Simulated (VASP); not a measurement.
# BAu (P-6m2) in VASP: further runs

The runs below take BAu through relaxation of cell and atoms, relaxation of the atoms, with PBE, RPBE, revPBE.

Everything below comes from runs of VASP 6.6.1. Logs are shortened: lines on timing, memory, paths and dates and some standing lists are left out, and cuts for length are marked.

### Step 1. Starting point

It takes space group P-6m2 (No. 187, hexagonal). Conventional cell: a = 3.237 Å, b = 3.237 Å, c = 2.849 Å, α = 90.00°, β = 90.00°, γ = 120.00°. Around B (site symmetry -6m2) lie 6 Au at 2.35 Å. Around Au (site symmetry -6m2) lie 6 B at 2.35 Å.

The cell was built by a generator and needn't be a form met in nature.

### Step 2. Relaxation of cell and atoms, PBE

INCAR

```
PREC     = Accurate       # precision mode
ENCUT    = 600            # plane-wave cutoff, eV
EDIFF    = 1E-6           # SCF threshold, eV
ISMEAR   = 0              # smearing method
SIGMA    = 0.05           # smearing width, eV
LREAL    = False          # projectors in reciprocal space
LASPH    = True           # aspherical terms in the spheres
NELM     = 100            # most SCF steps
ALGO     = Normal         # electronic algorithm
ISIF     = 3              # what is computed and relaxed
LWAVE    = False          # write WAVECAR
LCHARG   = False          # write CHGCAR
GGA      = PE             # functional
IBRION   = 2              # ionic algorithm
NSW      = 60             # ionic steps
EDIFFG   = -0.02          # ionic threshold
```

KPOINTS

```
Automatic mesh
0
Gamma
  9 9 9
```

POSCAR

```
BAu
1.0
    3.2368600000      0.0000000000      0.0000000000
   -1.6184300000      2.8032000000      0.0000000000
    0.0000000000      0.0000000000      2.8493500000
B Au
1 1
Direct
    0.0000000000      0.0000000000      0.0000000000
    0.3333300000      0.6666700000      0.5000000000
```

Potentials or basis: VASP PAW PBE potentials, release 64 (B, Au).

Started as:

```console
$ cat potpaw_PBE.64/B/POTCAR potpaw_PBE.64/Au/POTCAR > POTCAR
$ mpirun -np 1 vasp_std > vasp.out
```

OUTCAR:

```text
PREC = Accurate
   ENCUT = 600
   EDIFF = 1E-6
   ISMEAR = 0
   LREAL = False
   LASPH = True
   NELM = 100
   ISIF = 3
   GGA = PE
   IBRION = 2
   NSW = 60
   EDIFFG = -0.02

 ion  position               nearest neighbor table
   1  0.000  0.000  0.000-   2 2.35   2 2.35   2 2.35   2 2.35   2 2.35   2 2.35
   2  0.333  0.667  0.500-   1 2.35   1 2.35   1 2.35   1 2.35   1 2.35   1 2.35

  LATTYP: Found a hexagonal cell.
 ALAT       =     3.2368600000
 C/A-ratio  =     0.8802821253

  Lattice vectors:

 A1 = (   3.2368600000,   0.0000000000,   0.0000000000)
 A2 = (  -1.6184300000,   2.8032000000,   0.0000000000)
 A3 = (   0.0000000000,   0.0000000000,   2.8493500000)

Analysis of symmetry for initial positions (statically):
=====================================================================
 Subroutine PRICEL returns:
 Original cell was already a primitive cell.

 Routine SETGRP: Setting up the symmetry group for a
 hexagonal supercell.

 Subroutine GETGRP returns: Found  4 space group operations
 (whereof  4 operations were pure point group operations)
 out of a pool of 24 trial point group operations.

The static configuration has the point symmetry C_2v.

Analysis of symmetry for dynamics (positions and initial velocities):
=====================================================================
 Subroutine PRICEL returns:
 Original cell was already a primitive cell.

 Routine SETGRP: Setting up the symmetry group for a
 hexagonal supercell.

 Subroutine GETGRP returns: Found  4 space group operations
 (whereof  4 operations were pure point group operations)
 out of a pool of 24 trial point group operations.

The dynamic configuration has the point symmetry C_2v.

 Subroutine INISYM returns: Found  4 space group operations
 (whereof  4 operations are pure point group operations),
 and found     1 'primitive' translations

----------------------------------------------------------------------------------------

                                     Primitive cell

  volume of cell :      25.8538

  direct lattice vectors                    reciprocal lattice vectors
     3.236860000  0.000000000  0.000000000     0.308941381  0.178367580  0.000000000
    -1.618430000  2.803200000  0.000000000     0.000000000  0.356735160  0.000000000
     0.000000000  0.000000000  2.849350000     0.000000000  0.000000000  0.350957236

  length of vectors
     3.236860000  3.236857412  2.849350000     0.356734875  0.356735160  0.350957236

  position of ions in fractional coordinates (direct lattice)
     0.000000000  0.000000000  0.000000000
     0.333330000  0.666670000  0.500000000

  ion indices of the primitive-cell ions
   primitive index   ion index
                 1           1
                 2           2

----------------------------------------------------------------------------------------

 KPOINTS: Automatic mesh

Automatic generation of k-mesh.
 Grid dimensions read from file:
 generate k-points for:    9    9    9

 Generating k-lattice:

  Cartesian coordinates                     Fractional coordinates (reciprocal lattice)
     0.034326820  0.019818620  0.000000000     0.111111111 -0.000000000  0.000000000
     0.000000000  0.039637240  0.000000000     0.000000000  0.111111111  0.000000000
     0.000000000  0.000000000  0.038995248     0.000000000  0.000000000  0.111111111

  Length of vectors
     0.039637208  0.039637240  0.038995248

  Shift w.r.t. Gamma in fractional coordinates (k-lattice)
     0.000000000  0.000000000  0.000000000

 Subroutine IBZKPT returns following result:
 ===========================================

 Found    125 irreducible k-points:

 Following reciprocal coordinates:
            Coordinates               Weight
  0.000000  0.000000  0.000000      1.000000
  0.111111  0.000000  0.000000      4.000000
 -0.111111  0.111111  0.000000      2.000000
  0.222222 -0.000000  0.000000      4.000000
 -0.222222  0.222222  0.000000      2.000000
  0.333333  0.000000  0.000000      4.000000
[... 16 lines left out ...]
 -0.222222 -0.444444  0.000000      4.000000
  0.444444  0.333333  0.000000      4.000000
 [... further k-points ...]
   k-points           NKPTS =    125   k-points in BZ     NKDIM =    125   number of bands    NBANDS=     11
   number of dos      NEDOS =    301   number of ions     NIONS =      2
   total plane-waves  NPLWV =  18816
   dimension x,y,z NGX =    28 NGY =   28 NGZ =   24
   dimension x,y,z NGXF=    56 NGYF=   56 NGZF=   48
   ions per type =               1   1
   NGX,Y,Z   is equivalent  to a cutoff of  14.38, 14.38, 14.00 a.u.
   NGXF,Y,Z  is equivalent  to a cutoff of  28.76, 28.76, 28.01 a.u.
 SYSTEM =  unknown system
   PREC   = accura    normal or accurate (medium, high low for compatibility)
   ISTART =      0    job   : 0-new  1-cont  2-samecut
   ICHARG =      2    charge: 1-file 2-atom 10-const
   ISPIN  =      1    spin polarized calculation?
   LNONCOLLINEAR =      F non collinear calculations
   LSORBIT =      F    spin-orbit coupling
   LASPH  =      T    aspherical Exc in radial PAW
   ENCUT  =  600.0 eV  44.10 Ry    6.64 a.u.   6.46  6.46  5.69*2*pi/ulx,y,z
   NELM   =    100;   NELMIN=  2; NELMDL= -5     # of ELM steps
   EDIFF  = 0.1E-05   stopping-criterion for ELM
   LREAL  =      F    real-space projection
   EDIFFG = -.2E-01   stopping-criterion for IOM
   NSW    =     60    number of steps for IOM
   IBRION =      2    ionic relax: 0-MD 1-quasi-New 2-CG
   NFREE  =      1    steps in history (QN), initial steepest desc. (CG)
   ISIF   =      3    stress and relaxation
   ISYM   =      2    0-nonsym 1-usesym 2-fastsym
   POTIM  = 0.5000    time-step for ionic-motion
   TEBEG  =    0.0;   TEEND  =   0.0 temperature during run
   PSTRESS=    0.0 pullay stress
   NELECT =      14.0000    total number of electrons
   NUPDOWN=      -1.0000    fix difference up-down
   EMIN   =  10.00;   EMAX   =-10.00  energy-range for DOS
   EFERMI =   0.00;   METHOD = LEGACY
   ISMEAR =     0;   SIGMA  =   0.05  broadening in eV -4-tet -1-fermi 0-gaus
   EFERMI_NEDOS =   21; number of points for ismear=-14 and -15
   IALGO  =     38    algorithm
   IMIX   =      4    mixing-type and parameters
     AMIX     =   0.40;   BMIX     =  1.00
     AMIX_MAG =   1.60;   BMIX_MAG =  1.00
  volume/ion in A,a.u.               =      12.93        87.23
  Fermi-wavevector in a.u.,A,eV,Ry     =   1.334370  2.521594 24.225759  1.780543
  Thomas-Fermi vector in A             =   2.463157
   LORBIT       =      0    0 simple, 1 ext, 2 COOP (PROOUT), +10 PAW based schemes
   GGA     = PE    functional components
   LHFCALC =     F    Hartree Fock is set to
   AEXX    =    0.0000 exact exchange contribution
   IVDW    =     0    specifies the selected vdW correction
   LEPSILON=     F    determine dielectric tensor
   LRPA    =     F    only Hartree local field effects (RPA)
 conjugate gradient relaxation of ions
 non-spin polarized calculation
 Gauss-broadening in eV      SIGMA  =   0.05
  energy-cutoff  :      600.00
  volume of cell :       25.85
 maximum number of plane-waves:       882
 NGX is ok and might be reduce to    28
   NGX = 13   NGY = 13   NGZ = 11

--------------------------------------- Ionic step        1  -------------------------------------------

 number of electron      14.0000000 magnetization

 Free energy of the ion-electron system (eV)
  ---------------------------------------------------
  ext. energy  EPLUGINS =         0.00000000
  ---------------------------------------------------
  free energy    TOTEN  =        -8.03544791 eV

  energy without entropy =       -8.03478006  energy(sigma->0) =       -8.03511398

------------------------ aborting loop because EDIFF is reached ----------------------------------------

  FORCE on cell =-STRESS in cart. coord.  units (eV):
  Direction    XX          YY          ZZ          XY          YZ          ZX
  --------------------------------------------------------------------------------------
  -------------------------------------------------------------------------------------
  Total       -0.0346252     -0.0346566     -0.0560580     -0.0000272      0.0000000      0.0000000
  in kB       -2.1457490     -2.1476935     -3.4739576     -0.0016879      0.0000000      0.0000000
  external PRESSURE =      -2.5891334 kB  Pullay stress =       0.0000000 kB
[... 57 lines left out ...]
  energy  without entropy=       -8.0347906232  energy(sigma->0) =       -8.03512457

--------------------------------------- Ionic step        3  -------------------------------------------

 number of electron      14.0000000 magnetization

 Free energy of the ion-electron system (eV)
  ---------------------------------------------------
  ext. energy  EPLUGINS =         0.00000000
  ---------------------------------------------------
  free energy    TOTEN  =        -8.03548875 eV

  energy without entropy =       -8.03482088  energy(sigma->0) =       -8.03515481

 E-fermi :   8.9406     XC(G=0): -12.1885

 val. band max:        8.7346740518   @ k =  -0.4444   0.4444   0.0000
 cond. band min:       8.9692774708   @ k =   0.3333   0.2222   0.2222
 fundamental gap:      0.2346034190
 Fermi energy:         8.9405649332

 k-point     1 :       0.0000    0.0000    0.0000
  band No.  band energies     occupation
      1      -3.7477      2.00000
      2       1.4764      2.00000
      3       2.4170      2.00000
      4       2.4170      2.00000
      5       4.3770      2.00000
      6       4.3770      2.00000
      7      10.7659      0.00000
      8      12.2051      0.00000
      9      12.2052      0.00000
     10      15.3423      0.00000
     11      19.9116      0.00000
[... 309 lines left out ...]
 k-point    24 :       0.4444    0.3333    0.0000
  band No.  band energies     occupation
      1      -0.6110      2.00000
      2       0.7190      2.00000
      3       2.6775      2.00000
      4       3.2502      2.00000
      5       3.9676      2.00000
      6       4.9267      2.00000
      7       5.5885      2.00000
      8       7.2354      2.00000
      9      14.0342      0.00000
     10      18.6087      0.00000
     11      19.5277      0.00000

 [... further k-points ...]
[... 5 lines left out ...]
  --------------------------------------------------------------------------------------
  -------------------------------------------------------------------------------------
  Total        0.0025753      0.0025554      0.0019976     -0.0000173      0.0000000      0.0000000
  in kB        0.1598659      0.1586275      0.1240020     -0.0010722      0.0000000      0.0000000
  external PRESSURE =       0.1474985 kB  Pullay stress =       0.0000000 kB
[... 17 lines left out ...]
  FREE ENERGIE OF THE ION-ELECTRON SYSTEM (eV)
  ---------------------------------------------------
  free  energy   TOTEN  =        -8.0354887515 eV

  energy  without entropy=       -8.0348208772  energy(sigma->0) =       -8.03515481

 reached required accuracy - stopping structural energy minimisation
```

It took 1.7 min on 1 thread of Intel Xeon Platinum 8375C at 2.90GHz (Ice Lake), shared host; peak memory 0.19 GiB.

Results:

```yaml
Free_energy: -8.0355 eV
Relaxed_volume: 12.90 Å³/atom
Relaxed_cell: a = 3.235 Å, b = 3.235 Å, c = 2.847 Å, α = 90.00°, β = 90.00°, γ = 120.00°
Space_group_after_relaxing_to_0.05_Å: P-6m2 (No. 187)
Energy_gained_by_relaxing: 0.0 meV/atom
Ionic_steps: 3
Pressure_after_relaxing: 0.0 GPa
Band_gap_on_the_k_mesh: none (metal or under the smearing width)
```

Final structure:
```xyz
2
Lattice="3.2353 0.0000 0.0000 -1.6177 2.8019 0.0000 0.0000 0.0000 2.8472" Properties=species:S:1:pos:R:3 pbc="T T T"
B     3.2353    0.0000    0.0000
Au    0.0000    1.8679    1.4236
```

Levels at points of the mesh, in eV from the Fermi level:
| k point | band 4 | band 5 | band 6 | band 7 | band 8 | band 9 | band 10 | band 11 |
| --- | --- | --- | --- | --- | --- | --- | --- | --- |
| (0.00, 0.00, 0.00) | -6.52 | -4.56 | -4.56 | 1.83 | 3.26 | 3.26 | 6.40 | 10.97 |

### Step 3. Relaxation of cell and atoms, RPBE

INCAR

```
SYSTEM = BAu
PREC = Accurate
ENCUT = 600
EDIFF = 1E-6
ISMEAR = 0
SIGMA = 0.05
LREAL = .False.
LASPH = .True.
NELM = 80
ALGO = Normal
ISIF = 3
LWAVE = .False.
LCHARG = .False.
GGA = RP
IBRION = 2
NSW = 40
EDIFFG = -0.005
```

KPOINTS

```
Automatic mesh
0
Gamma
  9 9 9
  0 0 0
```

POSCAR is that of step 2.

Potentials or basis: VASP PAW PBE potentials, release 64 (B, Au).

Started as:

```console
$ cat potpaw_PBE.64/B/POTCAR potpaw_PBE.64/Au/POTCAR > POTCAR
$ mpirun -np 1 vasp_std > vasp.out
```

Run time: 2.7 min. Hardware: 1 thread of Intel Xeon Platinum 8375C at 2.90GHz (Ice Lake), shared host; peak memory 0.19 GiB.

The run converged. Its results:

```
Free energy                            : -7.1296 eV
Relaxed volume                         : 13.17 Å³/atom
Relaxed cell                           : a = 3.260 Å, b = 3.260 Å, c = 2.862 Å, α = 90.00°, β = 90.00°, γ = 120.00°
Space group after relaxing (to 0.05 Å) : P-6m2 (No. 187)
Energy gained by relaxing              : 2.2 meV/atom
Ionic steps                            : 6
Pressure after relaxing                : -0.1 GPa
Band gap on the k mesh                 : none (metal or under the smearing width)
```

Step by step:
| step | energy change (eV) | largest force (eV/Å) | pressure (GPa) | volume (Å³) |
| --- | --- | --- | --- | --- |
| 1 | 0.0000 | 0.0001 | 3.07 | 25.85 |
| 2 | 0.0000 | 0.0000 | -2.80 | 26.79 |
| 3 | -0.0043 | 0.0000 | 0.03 | 26.31 |
| 4 | -0.0043 | 0.0000 | -0.02 | 26.32 |
| 5 | -0.0044 | 0.0000 | -0.05 | 26.33 |
| 6 | -0.0044 | 0.0000 | -0.06 | 26.34 |

Final structure:
```yaml
crystal:
  lattice:
    - [3.26004, 0.00000, 0.00000]
    - [-1.63002, 2.82327, 0.00000]
    - [0.00000, 0.00000, 2.86206]
  atoms:
    - { symbol: B, position: [0.00000, 0.00000, 0.00000] }
    - { symbol: Au, position: [0.33333, 0.66667, 0.50000] }
```

Levels at points of the mesh, in eV from the Fermi level:
| k point | band 3 | band 4 | band 5 | band 6 | band 7 | band 8 | band 9 | band 10 | band 11 |
| --- | --- | --- | --- | --- | --- | --- | --- | --- | --- |
| (0.00, 0.00, 0.00) | -6.40 | -6.40 | -4.50 | -4.50 | 1.91 | 3.25 | 3.25 | 6.29 | 10.86 |

Caveat: the PAW data sets were made with another functional, which shifts forces and pressure a little. Spin-orbit coupling is left out, which matters for the levels of Au.

(Continued in part 2 of 2.)
